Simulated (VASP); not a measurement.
# Sr2ZnCd3 (a cell with a defect) in VASP: single point with PBE

Aim: the single point of Sr2ZnCd3 (a cell with a defect) with PBE.

Program: VASP 6.6.1. These are calculated values, not measurements. Logs are shortened: lines on timing, memory, paths and dates and some standing lists are left out, and cuts for length are marked.

## Step 1: The structure

The cell holds a defect, 6 atoms: a = 6.260 Å, b = 4.973 Å, c = 6.251 Å, α = 66.12°, β = 102.36°, γ = 113.99°.

The cell was built by a generator and needn't be a form met in nature.

## Step 2: Single point, PBE, collinear spin, zero start

INCAR

```
ALGO     = Fast           # electronic algorithm
EDIFF    = 1E-6           # SCF threshold, eV
ENCUT    = 520            # plane-wave cutoff, eV
GGA      = PE             # functional
ISIF     = 2              # what is computed and relaxed
ISMEAR   = -1             # smearing method
ISPIN    = 2              # spin polarisation
LASPH    = True           # aspherical terms in the spheres
LCHARG   = False          # write CHGCAR
LORBIT   = 11             # projections on sites
LREAL    = False          # projectors in reciprocal space
LWAVE    = False          # write WAVECAR
MAGMOM   = 0 0 0 0 0 0    # initial moments
NBANDS   = 47             # bands
NELM     = 150            # most SCF steps
PREC     = Accurate       # precision mode
SIGMA    = 0.1            # smearing width, eV
```

KPOINTS

```
Automatic mesh
0
Gamma
  3 4 3
  0 0 0.5
```

POSCAR

```
Sr2ZnCd3
1.0
   -2.5155750000      3.9248960000      4.1774330000
    4.9726290000     -0.0043620000     -0.0308090000
    2.5086530000      3.9182660000     -4.1752830000
Sr Cd Zn
2 3 1
Direct
    0.2931730000      0.0356850000      0.1908510000
    0.6956370000      0.9335650000      0.8011640000
    0.8911710000      0.3251720000      0.2092110000
    0.2734280000      0.3352110000      0.6218560000
    0.1131480000      0.6698470000      0.7919050000
    0.7273440000      0.6832060000      0.3827160000
```

Potentials or basis: VASP PAW PBE potentials, release 64 (Sr_sv, Cd, Zn).

Started as:

```console
$ cat potpaw_PBE.64/Sr_sv/POTCAR potpaw_PBE.64/Cd/POTCAR potpaw_PBE.64/Zn/POTCAR > POTCAR
$ mpirun -np 1 vasp_std > vasp.out
```

OUTCAR:

```text
EDIFF = 1E-6
   ENCUT = 520
   GGA = PE
   ISIF = 2
   ISMEAR = -1
   ISPIN = 2
   LASPH = True
   LORBIT = 11
   LREAL = False
   NELM = 150
   PREC = Accurate

 ion  position               nearest neighbor table
   1  0.293  0.036  0.191-   4 3.25   3 3.38   4 3.41   5 3.41   3 3.41   3 3.42   6 3.48   6 3.56
                             5 3.57   4 3.61   5 3.65   6 3.72   2 3.97   2 4.06   2 4.11   2 4.15
   2  0.696  0.934  0.801-   6 3.32   5 3.33   5 3.39   6 3.39   4 3.48   5 3.51   4 3.52   6 3.54
                             3 3.54   3 3.55   3 3.63   4 3.67   1 3.97   1 4.06   1 4.11   1 4.15
   3  0.891  0.325  0.209-   6 2.73   5 2.77   6 2.99   4 3.12   1 3.38   1 3.41   1 3.42   2 3.54
                             2 3.55   2 3.63
   4  0.273  0.335  0.622-   5 2.83   5 2.86   6 3.00   3 3.12   1 3.25   1 3.41   2 3.48   2 3.52
                             1 3.61   2 3.67
   5  0.113  0.670  0.792-   3 2.77   4 2.83   4 2.86   6 3.12   2 3.33   2 3.39   1 3.41   2 3.51
                             1 3.57   1 3.65
   6  0.727  0.683  0.383-   3 2.73   3 2.99   4 3.00   5 3.12   2 3.32   2 3.39   1 3.48   2 3.54
                             1 3.56   1 3.72

  LATTYP: Found a triclinic cell.
 ALAT       =     6.2597022821
 B/A-ratio  =     1.2529614023
 C/A-ratio  =     0.7944030131
 COS(alpha) =     0.0017614174
 COS(beta)  =     0.4065449409
 COS(gamma) =     0.6275473508

  Lattice vectors:

 A1 = (  -2.5155750000,   3.9248960000,   4.1774330000)
 A2 = (  -0.0069220000,   7.8431620000,   0.0021500000)
 A3 = (  -4.9726290000,   0.0043620000,   0.0308090000)

Analysis of symmetry for initial positions (statically):
=====================================================================
 Subroutine PRICEL returns:
 Original cell was already a primitive cell.

 Routine SETGRP: Setting up the symmetry group for a
 triclinic supercell.

 Subroutine GETGRP returns: Found  1 space group operations
 (whereof  1 operations were pure point group operations)
 out of a pool of  2 trial point group operations.

The static configuration has the point symmetry C_1 .

Analysis of symmetry for dynamics (positions and initial velocities):
=====================================================================
 Subroutine PRICEL returns:
 Original cell was already a primitive cell.

 Routine SETGRP: Setting up the symmetry group for a
 triclinic supercell.

 Subroutine GETGRP returns: Found  1 space group operations
 (whereof  1 operations were pure point group operations)
 out of a pool of  2 trial point group operations.

The dynamic configuration has the point symmetry C_1 .

Analysis of structural, dynamic, and magnetic symmetry:
=====================================================================
 Subroutine PRICEL returns:
 Original cell was already a primitive cell.

 Routine SETGRP: Setting up the symmetry group for a
 triclinic supercell.

 Subroutine GETGRP returns: Found  1 space group operations
 (whereof  1 operations were pure point group operations)
 out of a pool of  2 trial point group operations.

The overall configuration has the point symmetry C_1 .

 Subroutine INISYM returns: Found  1 space group operations
 (whereof  1 operations are pure point group operations),
 and found     1 'primitive' translations

----------------------------------------------------------------------------------------

                                     Primitive cell

  volume of cell :     162.2755

  direct lattice vectors                    reciprocal lattice vectors
    -2.515575000  3.924896000  4.177433000     0.000856139  0.127467421  0.120135334
     4.972629000 -0.004362000 -0.030809000     0.201853254  0.000144863  0.121416293
     2.508653000  3.918266000 -4.175283000    -0.000632875  0.127531990 -0.120203446

  length of vectors
     6.259702282  4.972726354  6.251330774     0.175160427  0.235556094  0.175253181

  position of ions in fractional coordinates (direct lattice)
     0.293173000  0.035685000  0.190851000
     0.695637000  0.933565000  0.801164000
     0.891171000  0.325172000  0.209211000
     0.273428000  0.335211000  0.621856000
     0.113148000  0.669847000  0.791905000
     0.727344000  0.683206000  0.382716000

  ion indices of the primitive-cell ions
[... 56 lines left out ...]
   number of dos      NEDOS =    301   number of ions     NIONS =      6
   total plane-waves  NPLWV =  92160
   dimension x,y,z NGX =    48 NGY =   40 NGZ =   48
   dimension x,y,z NGXF=    96 NGYF=   80 NGZF=   96
   ions per type =               2   3   1
   NGX,Y,Z   is equivalent  to a cutoff of  12.75, 13.37, 12.76 a.u.
   NGXF,Y,Z  is equivalent  to a cutoff of  25.50, 26.75, 25.53 a.u.
 SYSTEM =  unknown system
   PREC   = accura    normal or accurate (medium, high low for compatibility)
   ISTART =      0    job   : 0-new  1-cont  2-samecut
   ICHARG =      2    charge: 1-file 2-atom 10-const
   ISPIN  =      2    spin polarized calculation?
   LNONCOLLINEAR =      F non collinear calculations
   LSORBIT =      F    spin-orbit coupling
   LASPH  =      T    aspherical Exc in radial PAW
   ENCUT  =  520.0 eV  38.22 Ry    6.18 a.u.  11.64  9.25 11.62*2*pi/ulx,y,z
   NELM   =    150;   NELMIN=  2; NELMDL= -5     # of ELM steps
   EDIFF  = 0.1E-05   stopping-criterion for ELM
   LREAL  =      F    real-space projection
   EDIFFG = 0.1E-04   stopping-criterion for IOM
   NSW    =      0    number of steps for IOM
   IBRION =     -1    ionic relax: 0-MD 1-quasi-New 2-CG
   NFREE  =      0    steps in history (QN), initial steepest desc. (CG)
   ISIF   =      2    stress and relaxation
   ISYM   =      2    0-nonsym 1-usesym 2-fastsym
   POTIM  = 0.5000    time-step for ionic-motion
   TEBEG  =    0.0;   TEEND  =   0.0 temperature during run
   PSTRESS=    0.0 pullay stress
   NELECT =      68.0000    total number of electrons
   NUPDOWN=      -1.0000    fix difference up-down
   EMIN   =  10.00;   EMAX   =-10.00  energy-range for DOS
   EFERMI =   0.00;   METHOD = LEGACY
   ISMEAR =    -1;   SIGMA  =   0.10  broadening in eV -4-tet -1-fermi 0-gaus
   EFERMI_NEDOS =   21; number of points for ismear=-14 and -15
   IALGO  =     68    algorithm
   IMIX   =      4    mixing-type and parameters
     AMIX     =   0.40;   BMIX     =  1.00
     AMIX_MAG =   1.60;   BMIX_MAG =  1.00
  volume/ion in A,a.u.               =      27.05       182.51
  Fermi-wavevector in a.u.,A,eV,Ry     =   1.225068  2.315042 20.419502  1.500791
  Thomas-Fermi vector in A             =   2.360119
   LORBIT       =     11    0 simple, 1 ext, 2 COOP (PROOUT), +10 PAW based schemes
   GGA     = PE    functional components
   LHFCALC =     F    Hartree Fock is set to
   AEXX    =    0.0000 exact exchange contribution
   IVDW    =     0    specifies the selected vdW correction
   LEPSILON=     F    determine dielectric tensor
   LRPA    =     F    only Hartree local field effects (RPA)
 spin polarized calculation
 RMM-DIIS sequential band-by-band and
  energy-cutoff  :      520.00
  volume of cell :      162.28
 maximum number of plane-waves:      4395
 NGX is ok and might be reduce to    48
   NGX = 23   NGY = 19   NGZ = 23

 number of electron      68.0000006 magnetization       0.0000011

 number of electron      68.0000006 magnetization      -0.0000001

 Free energy of the ion-electron system (eV)
  ---------------------------------------------------
  ext. energy  EPLUGINS =         0.00000000
  ---------------------------------------------------
  free energy    TOTEN  =        -8.30126319 eV

  energy without entropy =       -8.15872173  energy(sigma->0) =       -8.22999246

 E-fermi :   2.4522     XC(G=0):  -9.6761

 val. band max:        2.4069663148   @ k =  -0.3333   0.0000   0.1667
 cond. band min:       2.4643110727   @ k =   0.3333   0.2500   0.1667
 fundamental gap:      0.0573447579
 Fermi energy:         2.4522241450

 spin component 1

 k-point     1 :       0.0000    0.0000    0.1667
  band No.  band energies     occupation
      1     -33.2792      1.00000
      2     -33.2613      1.00000
      3     -15.4124      1.00000
      4     -15.3841      1.00000
      5     -15.3139      1.00000
      6     -15.2981      1.00000
[... 920 lines left out ...]
     45       7.9531      0.00000
     46       8.1587      0.00000
 Fermi energy:         2.4522241450

 spin component 2

 k-point     1 :       0.0000    0.0000    0.1667
  band No.  band energies     occupation
      1     -33.2792      1.00000
      2     -33.2613      1.00000
      3     -15.4124      1.00000
      4     -15.3841      1.00000
      5     -15.3139      1.00000
      6     -15.2981      1.00000
[... 920 lines left out ...]
     45       7.9542      0.00000
     46       8.1592      0.00000
 [bands above 46 left out]

------------------------ aborting loop because EDIFF is reached ----------------------------------------

  FORCE on cell =-STRESS in cart. coord.  units (eV):
  Direction    XX          YY          ZZ          XY          YZ          ZX
  --------------------------------------------------------------------------------------
  -------------------------------------------------------------------------------------
  Total        2.3122405      2.8372901      2.9288057      0.2706430     -0.5970565      0.2996547
  in kB       22.8291917     28.0131061     28.9166576      2.6721099     -5.8948532      2.9585481
  external PRESSURE =      26.5863185 kB  Pullay stress =       0.0000000 kB

 VOLUME and BASIS-vectors are now :
 -----------------------------------------------------------------------------
  energy-cutoff  :      520.00
  volume of cell :      162.28
      direct lattice vectors                 reciprocal lattice vectors
    -2.515575000  3.924896000  4.177433000     0.000856139  0.127467421  0.120135334
     4.972629000 -0.004362000 -0.030809000     0.201853254  0.000144863  0.121416293
     2.508653000  3.918266000 -4.175283000    -0.000632875  0.127531990 -0.120203446

 POSITION                                       TOTAL-FORCE (eV/Angst)
 -----------------------------------------------------------------------------------
     -0.08127      1.89832      0.42675         0.198840      0.475790     -0.257701
      4.90219      5.86540     -0.46787         0.189343     -0.089014      0.204128
     -0.10001      4.31608      2.83927         0.251824      0.137758     -0.617231
      2.53907      3.50831     -1.46453        -0.094424     -0.125331      0.636990
      5.03288      3.54407     -2.85440        -0.189826     -0.405856      0.256517
      2.52774      4.35135      1.41943        -0.355758      0.006654     -0.222704
 -----------------------------------------------------------------------------------
    total drift:                               -0.001343     -0.001332     -0.000228

  FREE ENERGIE OF THE ION-ELECTRON SYSTEM (eV)
  ---------------------------------------------------
  free  energy   TOTEN  =        -8.3012631871 eV

  energy  without entropy=       -8.1587217322  energy(sigma->0) =       -8.22999246

 total charge

# of ion       s       p       d       tot
------------------------------------------
    1        2.032   5.764   0.204   8.000
    2        2.030   5.764   0.199   7.993
    3        0.588   0.335   9.445  10.369
    4        0.590   0.327   9.447  10.365
    5        0.590   0.350   9.445  10.386
    6        0.655   0.327   9.701  10.684
--------------------------------------------------
tot          6.486  12.868  38.442  57.796

 magnetization (x)

# of ion       s       p       d       tot
------------------------------------------
    1       -0.000  -0.000   0.000  -0.000
    2       -0.000  -0.000   0.000  -0.000
    3        0.000   0.000   0.000   0.000
    4       -0.000   0.000   0.000  -0.000
    5        0.000   0.000   0.000   0.000
    6       -0.000   0.000  -0.000  -0.000
--------------------------------------------------
tot         -0.000   0.000   0.000  -0.000
```

It took 6.7 min on 1 thread of Intel Xeon Platinum 8488C (Sapphire Rapids), shared host; peak memory 0.49 GiB.

What came out:

| Property | Result |
| --- | --- |
| Free energy | -8.3013 eV |
| Pressure | 2.7 GPa |
| Largest force | 0.681 eV/Å |
| Band gap on the k mesh | none (metal or under the smearing width) |
| Net moment | 0.00 μB per cell |
| Valence electrons inside the program's atomic spheres | Sr 8.00, 7.99; Cd 10.37, 10.39; Zn 10.68 |

Forces on the atoms (eV/Å):
```
Sr   0.199  0.476 -0.258
Sr   0.189 -0.089  0.204
Cd   0.252  0.138 -0.617
Cd  -0.094 -0.125  0.637
Cd  -0.190 -0.406  0.257
Zn  -0.356  0.007 -0.223
```

Stress tensor (GPa, compression positive):
```
 2.28  0.27  0.30
 0.27  2.80 -0.59
 0.30 -0.59  2.89
```

Caveat: the k mesh is coarse (spacing up to 0.37 Å⁻¹), so the values aren't converged.
